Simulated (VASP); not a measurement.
All values below come from LDA (Ceperley-Alder, Perdew-Zunger), VASP's LDA PAW potentials (set 64) (plane waves; VASP).

The input files of a VASP run:

**POSCAR**
```
HgBr2
1
    2.0895069079    -3.3826130918     0.0000000000
    2.0895069079     3.3826130918     0.0000000000
    0.0000000000     0.0000000000    11.9595770887
Hg Br
2 4
Direct
  0.6603932512   0.3396067488   0.8334421140
  0.3396067488   0.6603932512   0.3334421140
  0.6429633002   0.3570366998   0.4650693958
  0.3570366998   0.6429633002   0.9650693958
  0.9636663646   0.0363336354   0.7014884903
  0.0363336354   0.9636663646   0.2014884903
```

KPOINTS:
```
Regular mesh
0
G
6 6 2
```

### INCAR
```
! general
SYSTEM  =HgBr2
PREC    =Accurate
ENCUT   =400
LREAL   =.FALSE.
LASPH   =.TRUE.

! electronic loop
EDIFF   =1E-8
NELM    =100
ALGO    =Normal
LMAXMIX =6

! smearing
ISMEAR  =0
SIGMA   =0.01

! output
LWAVE   =.FALSE.
LCHARG  =.FALSE.

! other
LEPSILON=.TRUE.
```

POTCAR, in this order: Hg Br (LDA.64 set). Program: vasp_std.

The resulting files:

OSZICAR:
```
...
       N       E                     dE             d eps       ncg     rms          rms(c)
RMM:   1    -0.206801547155E+01   -0.20680E+01   -0.87376E+00  2831   0.463E+00
RMM:   2    -0.221723469899E+01   -0.14922E+00   -0.72095E-02  2617   0.906E-01
RMM:   3    -0.221976163506E+01   -0.25269E-02   -0.21144E-03  2640   0.113E-01
RMM:   4    -0.221984830529E+01   -0.86670E-04   -0.84724E-05  2683   0.204E-02
RMM:   5    -0.221985133707E+01   -0.30318E-05   -0.55781E-06  2614   0.401E-03
RMM:   6    -0.221985153621E+01   -0.19914E-06   -0.67249E-07  1958   0.105E-03
RMM:   7    -0.221985154214E+01   -0.59329E-08   -0.38311E-07  1618   0.433E-04
RMM:   8    -0.221985154260E+01   -0.45423E-09   -0.52994E-07  1418   0.303E-04
RMM:   9    -0.221985154463E+01   -0.20343E-08   -0.86064E-07  1294   0.276E-04
RMM:  10    -0.221985155475E+01   -0.10113E-07   -0.81544E-07  1210   0.270E-04
RMM:  11    -0.221985155821E+01   -0.34632E-08   -0.26310E-08  1199   0.270E-04
 Linear response to external field (no local field effect), progress :
  Direction:   2
       N       E                     dE             d eps       ncg     rms          rms(c)
RMM:   1    -0.254819660419E+01   -0.25482E+01   -0.12032E+01  2861   0.501E+00
RMM:   2    -0.270577095566E+01   -0.15757E+00   -0.95268E-02  2620   0.107E+00
RMM:   3    -0.270975046048E+01   -0.39795E-02   -0.28530E-03  2652   0.139E-01
RMM:   4    -0.270987508888E+01   -0.12463E-03   -0.11737E-04  2673   0.254E-02
RMM:   5    -0.270987930438E+01   -0.42155E-05   -0.68003E-06  2656   0.484E-03
RMM:   6    -0.270987954384E+01   -0.23946E-06   -0.76483E-07  2033   0.119E-03
RMM:   7    -0.270987954891E+01   -0.50653E-08   -0.30346E-07  1663   0.427E-04
RMM:   8    -0.270987954897E+01   -0.62857E-10   -0.11087E-07  1459   0.271E-04
RMM:   9    -0.270987955516E+01   -0.61877E-08    0.38200E-07  1272   0.239E-04
RMM:  10    -0.270987955521E+01   -0.56481E-10   -0.19412E-07  1211   0.233E-04
RMM:  11    -0.270987955461E+01    0.60693E-09   -0.17459E-06  1189   0.233E-04
RMM:  12    -0.270987955511E+01   -0.49914E-09   -0.43570E-07  1143   0.232E-04
 Linear response to external field (no local field effect), progress :
  Direction:   3
       N       E                     dE             d eps       ncg     rms          rms(c)
RMM:   1    -0.239927756836E+01   -0.23993E+01   -0.11323E+01  2943   0.485E+00
RMM:   2    -0.259681741086E+01   -0.19754E+00   -0.84361E-02  2632   0.100E+00
RMM:   3    -0.259996867522E+01   -0.31513E-02   -0.30388E-03  2645   0.130E-01
RMM:   4    -0.260009936154E+01   -0.13069E-03   -0.11243E-04  2688   0.240E-02
RMM:   5    -0.260010376348E+01   -0.44019E-05   -0.87050E-06  2646   0.468E-03
RMM:   6    -0.260010406925E+01   -0.30576E-06   -0.13519E-06  1972   0.121E-03
RMM:   7    -0.260010407609E+01   -0.68389E-08   -0.87342E-07  1650   0.472E-04
RMM:   8    -0.260010407972E+01   -0.36362E-08   -0.10304E-06  1392   0.319E-04
RMM:   9    -0.260010408010E+01   -0.37675E-09   -0.55790E-08  1257   0.287E-04
 Linear response to external field, progress :
  Direction:   1
       N       E                     dE             d eps       ncg     rms          rms(c)
RMM:   1    -0.206801547155E+01   -0.20680E+01   -0.87376E+00  2831   0.463E+00
RMM:   2    -0.221723463068E+01   -0.14922E+00   -0.72095E-02  2618   0.906E-01    0.266E+00
RMM:   3    -0.207554504301E+01    0.14169E+00   -0.18473E-01  2349   0.160E+00    0.134E+00
RMM:   4    -0.209755251423E+01   -0.22007E-01   -0.15925E-01  2553   0.147E+00    0.277E-01
RMM:   5    -0.212359797804E+01   -0.26045E-01   -0.37018E-03  2637   0.284E-01    0.503E-02
RMM:   6    -0.212481447357E+01   -0.12165E-02   -0.19131E-04  2651   0.480E-02    0.244E-02
RMM:   7    -0.212562935071E+01   -0.81488E-03   -0.40151E-05  2603   0.277E-02    0.471E-03
RMM:   8    -0.212548520396E+01    0.14415E-03   -0.78970E-07  2624   0.636E-03    0.143E-03
RMM:   9    -0.212553678063E+01   -0.51577E-04    0.13170E-06  2485   0.194E-03    0.330E-04
RMM:  10    -0.212553762539E+01   -0.84476E-06   -0.16227E-06  2715   0.606E-04    0.141E-04
RMM:  11    -0.212553725109E+01    0.37429E-06   -0.13611E-06  2383   0.354E-04    0.367E-05
RMM:  12    -0.212553800298E+01   -0.75188E-06   -0.11884E-06  1384   0.229E-04    0.113E-05
RMM:  13    -0.212553752106E+01    0.48192E-06    0.18057E-07  1205   0.223E-04    0.312E-06
 Linear response to external field, progress :
  Direction:   2
       N       E                     dE             d eps       ncg     rms          rms(c)
RMM:   1    -0.254819660419E+01   -0.25482E+01   -0.12032E+01  2861   0.501E+00
RMM:   2    -0.270577103551E+01   -0.15757E+00   -0.95269E-02  2623   0.106E+00    0.318E+00
RMM:   3    -0.249756511538E+01    0.20821E+00   -0.26403E-01  2638   0.177E+00    0.162E+00
RMM:   4    -0.251085378100E+01   -0.13289E-01   -0.10981E-01  2647   0.120E+00    0.460E-01
RMM:   5    -0.253944997844E+01   -0.28596E-01   -0.58525E-03  2614   0.319E-01    0.120E-01
RMM:   6    -0.254806495811E+01   -0.86150E-02   -0.25998E-04  2656   0.102E-01    0.292E-02
RMM:   7    -0.254961886543E+01   -0.15539E-02    0.17362E-04  2675   0.243E-02    0.143E-02
RMM:   8    -0.255003255566E+01   -0.41369E-03    0.22874E-04  2621   0.137E-02    0.439E-03
RMM:   9    -0.255017531105E+01   -0.14276E-03    0.89634E-05  2650   0.573E-03    0.191E-03
RMM:  10    -0.255006069898E+01    0.11461E-03    0.53708E-05  2599   0.204E-03    0.774E-04
RMM:  11    -0.255004918381E+01    0.11515E-04    0.45927E-05  2685   0.854E-04    0.178E-04
RMM:  12    -0.255004008047E+01    0.91033E-05    0.39646E-05  2457   0.335E-04    0.698E-05
RMM:  13    -0.255004140457E+01   -0.13241E-05    0.15556E-05  1809   0.233E-04    0.200E-05
RMM:  14    -0.255004091230E+01    0.49226E-06    0.14189E-05  1408   0.212E-04    0.613E-06
 Linear response to external field, progress :
  Direction:   3
       N       E                     dE             d eps       ncg     rms          rms(c)
RMM:   1    -0.239927756836E+01   -0.23993E+01   -0.11323E+01  2943   0.485E+00
RMM:   2    -0.259681724100E+01   -0.19754E+00   -0.84360E-02  2631   0.100E+00    0.342E+00
RMM:   3    -0.208087586260E+01    0.51594E+00   -0.94524E-01  2483   0.291E+00    0.178E+00
RMM:   4    -0.205902603746E+01    0.21850E-01   -0.17462E-01  2564   0.132E+00    0.979E-01
RMM:   5    -0.209132299412E+01   -0.32297E-01   -0.29859E-02  2580   0.653E-01    0.145E-01
RMM:   6    -0.209473908399E+01   -0.34161E-02   -0.23652E-03  2660   0.149E-01    0.990E-02
RMM:   7    -0.210031173199E+01   -0.55726E-02   -0.34253E-04  2645   0.794E-02    0.266E-02
RMM:   8    -0.210013296697E+01    0.17877E-03   -0.33370E-05  2653   0.177E-02    0.943E-03
RMM:   9    -0.210046024510E+01   -0.32728E-03   -0.10576E-05  2634   0.127E-02    0.199E-03
RMM:  10    -0.210041453206E+01    0.45713E-04   -0.16811E-05  2707   0.270E-03    0.760E-04
RMM:  11    -0.210041345421E+01    0.10779E-05   -0.90576E-06  2678   0.850E-04    0.209E-04
RMM:  12    -0.210040206054E+01    0.11394E-04   -0.10090E-06  2650   0.466E-04    0.102E-04
RMM:  13    -0.210040271638E+01   -0.65584E-06   -0.25506E-06  1943   0.262E-04    0.384E-05
RMM:  14    -0.210040252641E+01    0.18997E-06   -0.32227E-06  1306   0.234E-04    0.136E-05
RMM:  15    -0.210040257662E+01   -0.50206E-07   -0.22943E-06  1114   0.230E-04    0.377E-06
```

OUTCAR:
```
------------------------ aborting loop because EDIFF is reached ----------------------------------------

 HEAD OF MICROSCOPIC STATIC DIELECTRIC TENSOR (INDEPENDENT PARTICLE, excluding Hartree and local field effects)
 ------------------------------------------------------
           5.752012     0.000000     0.000000
           0.000000     6.801018     0.000000
           0.000000     0.000000     6.566009
 ------------------------------------------------------

 MACROSCOPIC STATIC DIELECTRIC TENSOR (including local field effects in DFT)
 ------------------------------------------------------
           5.313120     0.000000     0.000000
           0.000000     6.197226     0.000000
           0.000000     0.000000     5.260939
 ------------------------------------------------------

 PIEZOELECTRIC TENSOR (including local field effects)  for field in x, y, z        (e  Angst)
          XX          YY          ZZ          XY          YZ          ZX
  --------------------------------------------------------------------------------
  x     0.00000     0.00000     0.00000     0.00000     0.00000    -0.09471
  y     0.00000     0.00000     0.00000     0.00000    -0.51662     0.00000
  z     0.41219    -0.27605    -0.27126     0.00000     0.00000     0.00000

 PIEZOELECTRIC TENSOR (including local field effects)  for field in x, y, z        (C/m^2)
          XX          YY          ZZ          XY          YZ          ZX
  --------------------------------------------------------------------------------
  x     0.00000     0.00000     0.00000     0.00000     0.00000    -0.00898
  y     0.00000     0.00000     0.00000     0.00000    -0.04896     0.00000
  z     0.03906    -0.02616    -0.02571     0.00000     0.00000     0.00000

 BORN EFFECTIVE CHARGES (including local field effects) (in |e|, cummulative output)
 ---------------------------------------------------------------------------------
 ion    1
    1     2.73416     0.00000     0.00000
    2     0.00000     2.97242    -0.20920
    3     0.00000     0.15279     1.69784
 ion    2
    1     2.73416     0.00000     0.00000
    2     0.00000     2.97242     0.20920
    3     0.00000    -0.15279     1.69784
 ion    3
    1    -1.42652     0.00000     0.00000
    2     0.00000    -1.44274    -0.21404
    3     0.00000     0.01589    -0.78863
 ion    4
    1    -1.42652     0.00000     0.00000
    2     0.00000    -1.44274     0.21404
    3     0.00000    -0.01589    -0.78863
 ion    5
    1    -1.30765     0.00000     0.00000
    2     0.00000    -1.52969     0.17179
    3     0.00000     0.01585    -0.90921
 ion    6
    1    -1.30765     0.00000     0.00000
    2     0.00000    -1.52969    -0.17179
    3     0.00000    -0.01585    -0.90921
```
(Selected blocks of OUTCAR.)

The dielectric response may not be converged in the k-mesh; for small gaps it tends to come out too large.

The compound is HgBr2 in the sg36 structure. It was relaxed first, which changed the volume by -13 %.
